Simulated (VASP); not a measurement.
# HoSbTe3 in VASP: a series of runs

The runs below take HoSbTe3 through single point, relaxation of cell and atoms, with PBE.

Program: VASP 6.6.1. These are calculated values, not measurements. Logs are shortened: lines on timing, memory, paths and dates and some standing lists are left out, and cuts for length are marked.

### Step 1. The cell of the first run

Symmetry: P6/mmm, No. 191, hexagonal system. The conventional cell has a = 6.455 Å, b = 6.455 Å, c = 5.740 Å, α = 90.00°, β = 90.00°, γ = 120.00°. Within 3.8 Å of Ho (site symmetry 6/mmm) lie 2 Sb at 2.87 Å. Within 3.8 Å of Sb (site symmetry 6/mmm) lie 2 Ho at 2.87 Å and 6 Te at 3.23 Å. Within 4.4 Å of Te (site symmetry mmm) lie 2 Sb at 3.23 Å and 4 Te at 3.23 Å and 4 Ho at 4.32 Å.

The cell was generated, and may not be a known phase.

### Step 2. Single point, PBE

Contents of INCAR:

```
ALGO = Normal
EDIFF = 1E-6
ENCUT = 500
GGA = PE
GGA_COMPAT = False
ISIF = 2
ISMEAR = 0
LASPH = True
LCHARG = False
LMAXMIX = 6
LREAL = False
LWAVE = False
NBANDS = 24
NELM = 200
PREC = Accurate
SIGMA = 0.1
```

Contents of KPOINTS:

```
k-points
0
Gamma
  3 3 4
```

Contents of POSCAR:

```
HoSbTe3
1.0
    6.4547144861      0.0000000000      0.0000000000
   -3.2273572431      5.5899467192      0.0000000000
    0.0000000000      0.0000000000      5.7403811002
Ho Sb Te
1 1 3
Direct
    0.0000000000      0.0000000000      0.5000000000
    0.0000000000      0.0000000000      0.0000000000
    0.5000000000      0.0000000000      0.0000000000
    0.0000000000      0.5000000000      0.0000000000
    0.5000000000      0.5000000000      0.0000000000
```

Potentials or basis: VASP PAW PBE potentials, release 64 (Ho_3, Sb, Te), 4f in core.

Run with:

```
$ cat potpaw_PBE.64/Ho_3/POTCAR potpaw_PBE.64/Sb/POTCAR potpaw_PBE.64/Te/POTCAR > POTCAR
$ mpirun -np 1 vasp_std > vasp.out
```

OUTCAR:

```text
EDIFF = 1E-6
   ENCUT = 500
   GGA = PE
   ISIF = 2
   ISMEAR = 0
   LASPH = True
   LREAL = False
   NELM = 200
   PREC = Accurate

 ion  position               nearest neighbor table
   1  0.000  0.000  0.500-   2 2.87   2 2.87
   2  0.000  0.000  0.000-   1 2.87   1 2.87   3 3.23   3 3.23   5 3.23   5 3.23   4 3.23   4 3.23

   3  0.500  0.000  0.000-   2 3.23   2 3.23   4 3.23   4 3.23   5 3.23   5 3.23
   4  0.000  0.500  0.000-   5 3.23   5 3.23   3 3.23   3 3.23   2 3.23   2 3.23
   5  0.500  0.500  0.000-   4 3.23   4 3.23   2 3.23   2 3.23   3 3.23   3 3.23

  LATTYP: Found a hexagonal cell.
 ALAT       =     6.4547144861
 C/A-ratio  =     0.8893315285

  Lattice vectors:

 A1 = (   6.4547144861,   0.0000000000,   0.0000000000)
 A2 = (  -3.2273572431,   5.5899467192,   0.0000000000)
 A3 = (   0.0000000000,   0.0000000000,   5.7403811002)

Analysis of symmetry for initial positions (statically):
=====================================================================
 Subroutine PRICEL returns:
 Original cell was already a primitive cell.

 Routine SETGRP: Setting up the symmetry group for a
 hexagonal supercell.

 Subroutine GETGRP returns: Found 24 space group operations
 (whereof 24 operations were pure point group operations)
 out of a pool of 24 trial point group operations.

The static configuration has the point symmetry D_6h.

Analysis of symmetry for dynamics (positions and initial velocities):
=====================================================================
 Subroutine PRICEL returns:
 Original cell was already a primitive cell.

 Routine SETGRP: Setting up the symmetry group for a
 hexagonal supercell.

 Subroutine GETGRP returns: Found 24 space group operations
 (whereof 24 operations were pure point group operations)
 out of a pool of 24 trial point group operations.

The dynamic configuration has the point symmetry D_6h.

 Subroutine INISYM returns: Found 24 space group operations
 (whereof 24 operations are pure point group operations),
 and found     1 'primitive' translations

----------------------------------------------------------------------------------------

                                     Primitive cell

  volume of cell :     207.1216

  direct lattice vectors                    reciprocal lattice vectors
     6.454714486  0.000000000  0.000000000     0.154925520  0.089446291  0.000000000
    -3.227357243  5.589946719  0.000000000     0.000000000  0.178892582  0.000000000
     0.000000000  0.000000000  5.740381100     0.000000000  0.000000000  0.174204462

  length of vectors
     6.454714486  6.454714486  5.740381100     0.178892582  0.178892582  0.174204462

  position of ions in fractional coordinates (direct lattice)
     0.000000000  0.000000000  0.500000000
     0.000000000  0.000000000  0.000000000
     0.500000000  0.000000000  0.000000000
     1.000000000  0.500000000  0.000000000
     0.500000000  0.500000000  0.000000000

  ion indices of the primitive-cell ions
   primitive index   ion index
                 1           1
                 2           2
                 3           3
                 4           4
                 5           5

----------------------------------------------------------------------------------------

 KPOINTS: k-points

Automatic generation of k-mesh.
 Grid dimensions read from file:
 generate k-points for:    3    3    4

 Generating k-lattice:

  Cartesian coordinates                     Fractional coordinates (reciprocal lattice)
     0.051641840  0.029815430  0.000000000     0.333333333 -0.000000000  0.000000000
     0.000000000  0.059630861  0.000000000     0.000000000  0.333333333  0.000000000
     0.000000000  0.000000000  0.043551115     0.000000000  0.000000000  0.250000000

  Length of vectors
     0.059630861  0.059630861  0.043551115

  Shift w.r.t. Gamma in fractional coordinates (k-lattice)
     0.000000000  0.000000000  0.000000000

 Subroutine IBZKPT returns following result:
 ===========================================

 Found      9 irreducible k-points:

 Following reciprocal coordinates:
            Coordinates               Weight
  0.000000  0.000000  0.000000      1.000000
  0.333333  0.000000  0.000000      6.000000
  0.333333  0.333333  0.000000      2.000000
  0.000000  0.000000  0.250000      2.000000
  0.333333  0.000000  0.250000     12.000000
  0.333333  0.333333  0.250000      4.000000
  0.000000  0.000000  0.500000      1.000000
  0.333333  0.000000  0.500000      6.000000
  0.333333  0.333333  0.500000      2.000000
   k-points           NKPTS =      9   k-points in BZ     NKDIM =      9   number of bands    NBANDS=     24
   number of dos      NEDOS =    301   number of ions     NIONS =      5
   total plane-waves  NPLWV =  96768
   dimension x,y,z NGX =    48 NGY =   48 NGZ =   42
   dimension x,y,z NGXF=    96 NGYF=   96 NGZF=   84
   ions per type =               1   1   3
   NGX,Y,Z   is equivalent  to a cutoff of  12.36, 12.36, 12.16 a.u.
   NGXF,Y,Z  is equivalent  to a cutoff of  24.73, 24.73, 24.33 a.u.
 SYSTEM =  unknown system
   PREC   = accura    normal or accurate (medium, high low for compatibility)
   ISTART =      0    job   : 0-new  1-cont  2-samecut
   ICHARG =      2    charge: 1-file 2-atom 10-const
   ISPIN  =      1    spin polarized calculation?
   LNONCOLLINEAR =      F non collinear calculations
   LSORBIT =      F    spin-orbit coupling
   LASPH  =      T    aspherical Exc in radial PAW
   ENCUT  =  500.0 eV  36.75 Ry    6.06 a.u.  11.77 11.77 10.47*2*pi/ulx,y,z
   NELM   =    200;   NELMIN=  2; NELMDL= -5     # of ELM steps
   EDIFF  = 0.1E-05   stopping-criterion for ELM
   LREAL  =      F    real-space projection
   EDIFFG = 0.1E-04   stopping-criterion for IOM
   NSW    =      0    number of steps for IOM
   IBRION =     -1    ionic relax: 0-MD 1-quasi-New 2-CG
   NFREE  =      0    steps in history (QN), initial steepest desc. (CG)
   ISIF   =      2    stress and relaxation
   ISYM   =      2    0-nonsym 1-usesym 2-fastsym
   POTIM  = 0.5000    time-step for ionic-motion
   TEBEG  =    0.0;   TEEND  =   0.0 temperature during run
   PSTRESS=    0.0 pullay stress
   NELECT =      32.0000    total number of electrons
   NUPDOWN=      -1.0000    fix difference up-down
   EMIN   =  10.00;   EMAX   =-10.00  energy-range for DOS
   EFERMI =   0.00;   METHOD = LEGACY
   ISMEAR =     0;   SIGMA  =   0.10  broadening in eV -4-tet -1-fermi 0-gaus
   EFERMI_NEDOS =   21; number of points for ismear=-14 and -15
   IALGO  =     38    algorithm
   IMIX   =      4    mixing-type and parameters
     AMIX     =   0.40;   BMIX     =  1.00
     AMIX_MAG =   1.60;   BMIX_MAG =  1.00
  volume/ion in A,a.u.               =      41.42       279.55
  Fermi-wavevector in a.u.,A,eV,Ry     =   0.878449  1.660027 10.499234  0.771672
  Thomas-Fermi vector in A             =   1.998536
   LORBIT       =      0    0 simple, 1 ext, 2 COOP (PROOUT), +10 PAW based schemes
   GGA     = PE    functional components
   LHFCALC =     F    Hartree Fock is set to
   AEXX    =    0.0000 exact exchange contribution
   IVDW    =     0    specifies the selected vdW correction
   LEPSILON=     F    determine dielectric tensor
   LRPA    =     F    only Hartree local field effects (RPA)
 non-spin polarized calculation
 Gauss-broadening in eV      SIGMA  =   0.10
  energy-cutoff  :      500.00
  volume of cell :      207.12
 maximum number of plane-waves:      5289
 NGX is ok and might be reduce to    48
   NGX = 23   NGY = 23   NGZ = 21

 number of electron      31.9999998 magnetization

 Free energy of the ion-electron system (eV)
  ---------------------------------------------------
  ext. energy  EPLUGINS =         0.00000000
  ---------------------------------------------------
  free energy    TOTEN  =       -16.81915592 eV

  energy without entropy =      -16.81061299  energy(sigma->0) =      -16.81488446

 E-fermi :   3.9929     XC(G=0):  -8.0606

 val. band max:        3.7614795126   @ k =   0.3333   0.3333   0.0000
 cond. band min:       4.0959005148   @ k =   0.0000   0.0000   0.2500
 fundamental gap:      0.3344210022
 Fermi energy:         3.9929459737

 k-point     1 :       0.0000    0.0000    0.0000
  band No.  band energies     occupation
      1     -22.4776      2.00000
      2     -22.4776      2.00000
      3     -22.1195      2.00000
      4      -9.0872      2.00000
      5      -6.2245      2.00000
      6      -6.2245      2.00000
[... 16 lines left out ...]
     23       6.3805      0.00000
     24       8.0580      0.00000

 k-point     2 :       0.3333    0.0000    0.0000
  band No.  band energies     occupation
      1     -22.4777      2.00000
      2     -22.4777      2.00000
      3     -22.1195      2.00000
      4      -8.6137      2.00000
      5      -7.2379      2.00000
      6      -6.3599      2.00000
[... 16 lines left out ...]
     23       5.7004      0.00000
     24       6.3249      0.00000

 k-point     3 :       0.3333    0.3333    0.0000
  band No.  band energies     occupation
      1     -22.4777      2.00000
      2     -22.4777      2.00000
      3     -22.1195      2.00000
      4      -7.8470      2.00000
      5      -7.8470      2.00000
      6      -7.1714      2.00000
[... 16 lines left out ...]
     23       5.2816      0.00000
     24       5.2816      0.00000
[... 109 lines left out ...]
 k-point     8 :       0.3333    0.0000    0.5000
  band No.  band energies     occupation
      1     -22.4771      2.00000
      2     -22.4770      2.00000
      3     -22.1173      2.00000
      4      -8.5651      2.00000
      5      -7.1947      2.00000
      6      -6.3505      2.00000
[... 16 lines left out ...]
     23       6.5427      0.00000
     24       7.0651      0.00000

 k-point     9 :       0.3333    0.3333    0.5000
  band No.  band energies     occupation
      1     -22.4771      2.00000
      2     -22.4771      2.00000
      3     -22.1173      2.00000
      4      -7.8369      2.00000
      5      -7.8369      2.00000
      6      -7.0041      2.00000
[... 16 lines left out ...]
     23       6.5087      0.00000
     24       6.5087      0.00000

------------------------ aborting loop because EDIFF is reached ----------------------------------------

  FORCE on cell =-STRESS in cart. coord.  units (eV):
  Direction    XX          YY          ZZ          XY          YZ          ZX
  --------------------------------------------------------------------------------------
  -------------------------------------------------------------------------------------
  Total        0.0251237      0.0251237      0.5345574     -0.0000000     -0.0000000      0.0000000
  in kB        0.1943432      0.1943432      4.1350380     -0.0000000     -0.0000000      0.0000000
  external PRESSURE =       1.5079081 kB  Pullay stress =       0.0000000 kB

 VOLUME and BASIS-vectors are now :
 -----------------------------------------------------------------------------
  energy-cutoff  :      500.00
  volume of cell :      207.12
      direct lattice vectors                 reciprocal lattice vectors
     6.454714486  0.000000000  0.000000000     0.154925520  0.089446291  0.000000000
    -3.227357243  5.589946719  0.000000000     0.000000000  0.178892582  0.000000000
     0.000000000  0.000000000  5.740381100     0.000000000  0.000000000  0.174204462

 POSITION                                       TOTAL-FORCE (eV/Angst)
 -----------------------------------------------------------------------------------
      0.00000      0.00000      2.87019         0.000000      0.000000      0.000000
      0.00000      0.00000      0.00000        -0.000000      0.000000      0.000000
      3.22736      0.00000      0.00000        -0.000000      0.000000      0.000000
     -1.61368      2.79497      0.00000        -0.000000      0.000000      0.000000
      1.61368      2.79497      0.00000         0.000000      0.000000      0.000000
 -----------------------------------------------------------------------------------
    total drift:                               -0.000000      0.000000      0.000000

  FREE ENERGIE OF THE ION-ELECTRON SYSTEM (eV)
  ---------------------------------------------------
  free  energy   TOTEN  =       -16.8191559235 eV

  energy  without entropy=      -16.8106129933  energy(sigma->0) =      -16.81488446
```

Wall time 40 s (1 thread of Intel Xeon Platinum 8488C (Sapphire Rapids), shared host); peak memory 0.32 GiB.

Results:

| Quantity | Value |
| --- | --- |
| Free energy | -16.8192 eV |
| Pressure | 0.2 GPa |
| Band gap on the k mesh | zero (bands 16 and 17 overlap by 0.83 eV) |

Caveat: the k points lie up to 0.37 Å⁻¹ apart, too coarse for converged energies and pressures of a metal; spin-orbit coupling is left out, which moves the levels of the heavy elements; the 4f electrons are frozen in the core, so they carry no moment and show no levels. Spin polarisation is off, so any magnetic state and its effect on volume and gap are missing.

(Part 1 of 4 ends here.)

The gap in the log of VASP goes by the Fermi energy; the results here count the filled bands.